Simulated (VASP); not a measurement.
Method: PBE GGA, VASP's PBE PAW potentials (set 64) (plane waves; VASP 6.6.1).

VASP input:

### INCAR
```
! general
SYSTEM  = Au
PREC    = Accurate
ENCUT   = 400
LREAL   = .False.
LASPH   = .True.
NELECT  = 10.9

! electronic loop
EDIFF   = 1E-6
NELM    = 100
ALGO    = Normal
LMAXMIX = 6

! smearing
ISMEAR  = 0
SIGMA   = 0.05

! functional
GGA     = PE

! ions
ISIF    = 2

! output
LWAVE   = .False.
LCHARG  = .False.
```

POSCAR:
```
Au
4.1419640
  0.0000000000   0.4856925362   0.4880317646
  0.5000000000   0.0000000000   0.4880317646
  0.5000000000   0.4856925362   0.0000000000
Au
1
Cart
  0.0000000000   0.0000000000   0.0000000000
```

File KPOINTS:
```
K-points
0
gamma
14 14 14
0 0 0
```

POTCAR, in this order: Au (PBE.64 set). Program: vasp_std.

The cell is charged (+0.1 e), with a uniform compensating background, so its energy and pressure hang on the zero of the potential and can't be compared with those of neutral gold. Unless said otherwise, spin-orbit coupling is left out, though it shifts the bands of the heavy elements here.

What does the run give for the energy per atom (σ→0), pressure, band gap (on the k-mesh)?

The energy per atom (σ→0) is -4.132 eV/atom. The band gap (on the k-mesh) comes out as none (metal, semimetal or under 0.01 eV) and the pressure is -5.67 GPa.

### OSZICAR
```
...
DAV:   5    -0.446606827226E+01   -0.36965E-05   -0.36968E-05  8450   0.575E-02    0.940E+00
DAV:   6    -0.414946910377E+01    0.31660E+00   -0.10908E+00  7848   0.998E+00    0.594E+00
DAV:   7    -0.413427551289E+01    0.15194E-01   -0.61002E-02  8375   0.239E+00    0.297E+00
DAV:   8    -0.413236642724E+01    0.19091E-02   -0.10523E-03  8114   0.318E-01    0.262E-01
DAV:   9    -0.413235792745E+01    0.84998E-05   -0.12121E-05  8543   0.362E-02    0.244E-02
DAV:  10    -0.413236368511E+01   -0.57577E-05   -0.24560E-06  8495   0.202E-02    0.156E-03
DAV:  11    -0.413236374797E+01   -0.62862E-07   -0.47728E-08  3983   0.213E-03
   1 F= -.41323637E+01 E0= -.41319366E+01  d E =-.854200E-03
```

The compound is Au in the fcc structure. The cell was not relaxed at this level and is strained from cubic to orthorhombic (Fmmm). The run is one of a series of settings (ISMEAR = 0, NELECT = 10.9, SIGMA = 0.05 against the base run), some of them coarse on purpose.
